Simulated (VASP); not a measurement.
Computed with r2SCAN meta-GGA, VASP's PBE PAW potentials (set 64) (plane waves; VASP).

Gaps are without spin-orbit coupling.

```
Quantity                                             Result
---------------------------------------------  ------------
volume per atom                                5.90 Å³/atom
band gap (over mesh and band path)                  4.98 eV
smallest direct gap (over mesh and band path)       9.53 eV
```

Task: Which relaxed crystal gives these values?
A. CaCu2S2, P-3m1 (164)
B. BaS3, P-42_1m (113)
C. LiMgBN2, I-4m2 (119)
D. BN, F-43m (216)

Result: D, BN, F-43m (216)
